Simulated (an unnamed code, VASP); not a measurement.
# RbMg3: VASP beside the unnamed code

The input INCAR:

```
ALGO     = Normal         # electronic algorithm
EDIFF    = 1E-7           # SCF threshold, eV
EDIFFG   = -0.04          # ionic threshold
ENCUT    = 600            # plane-wave cutoff, eV
GGA      = PE             # functional
IBRION   = 2              # ionic algorithm
ISIF     = 3              # what is computed and relaxed
ISMEAR   = 0              # smearing method
LASPH    = T              # aspherical terms in the spheres
LCHARG   = F              # write CHGCAR
LREAL    = F              # projectors in reciprocal space
LWAVE    = F              # write WAVECAR
NELM     = 60             # most SCF steps
NSW      = 90             # ionic steps
PREC     = Accurate       # precision mode
SIGMA    = 0.1            # smearing width, eV
```

Contents of KPOINTS:

```
k-points
0
Gamma
  4 4 4
```

Contents of POSCAR:

```
RbMg3
1.0
    4.3997470400      0.0000000000      0.0000000000
    0.0000000000      4.3997470400      0.0000000000
    0.0000000000      0.0000000000      4.3997470400
Rb Mg
1 3
Direct
    0.0000000000      0.0000000000      0.0000000000
    0.5000000000      0.0000000000      0.5000000000
    0.0000000000      0.5000000000      0.5000000000
    0.5000000000      0.5000000000      0.0000000000
```

Input for the unnamed code:

```yaml
crystal:
  lattice:
    - [4.39974704, 0.0, 0.0]
    - [0.0, 4.39974704, 0.0]
    - [0.0, 0.0, 4.39974704]
  atoms:
    - { symbol: Rb, position: [0.0, 0.0, 0.0] }
    - { symbol: Mg, position: [0.5, 0.0, 0.5] }
    - { symbol: Mg, position: [0.0, 0.5, 0.5] }
    - { symbol: Mg, position: [0.5, 0.5, 0.0] }
basis:
  ecutwfc: 420
kpoints:
  mp_grid: { grid: [4, 4, 4] }
hamiltonian:
  xc: pbe
scf:
  occupations: { method: gaussian, width: 0.1 }
  lower_state_search: "off"
output:
  forces: true
  stress: true
  eigenvalues: true
relax:
  adjacent_minimum: "off"
  f_tol: 0.04
  max_steps: 70
  cell: { stress_tol: 0.4 }
```

Change from the starting cell: species swapped into the GaNi3 type (Pm-3m, No. 221).

Alike in both runs: task relaxation of cell and atoms; functional PBE; k mesh 4 × 4 × 4; occupations gaussian, width 0.1 eV; no spin polarisation.

|  | VASP | unnamed code |
| --- | --- | --- |
| version | VASP 6.6.1 | unnamed code |
| potentials or method | VASP PAW PBE potentials, release 64 (Rb_sv, Mg) | scalar-relativistic, plane waves, PAW |
| plane-wave cutoff (eV) | 600 | 420 |
| valence electrons in the cell | 15 | 39 |

The unnamed code gave:

- gap on the k mesh at the Fermi level, each at its own relaxed structure (eV): none
- relaxed volume (Å³/atom): 34.10
- relaxed cell length with the largest relative difference (Å): 5.148
- energy change over the relaxation (meV/atom): -522

Estimate VASP's values.

gap on the k mesh at the Fermi level, each at its own relaxed structure (eV): none; relaxed volume (Å³/atom): 34.63; relaxed cell length with the largest relative difference (Å): 5.174; energy change over the relaxation (meV/atom): -520.

A gap of «none» marks a metal or a gap that the smearing closes. The two sets of potentials don't hold the same shells in valence.

Caveats: the volume moved by over 15 %; the bands computed are all filled at some k points, so no gap is given.

Run times:

- unnamed code: 5.8 s of wall time on 1 thread of an AMD EPYC 9R14 (Zen 4), started by `dft run input.yaml --threads 1 --pin off --max-ram 2048MiB --backend cpu --events-out ev --progress --plain --runs-dir out`.

Each time is that of a single run on a host shared with other jobs, which can slow it. The unnamed code's time covers its whole relaxation, of 8 steps. The unnamed code was a development build.
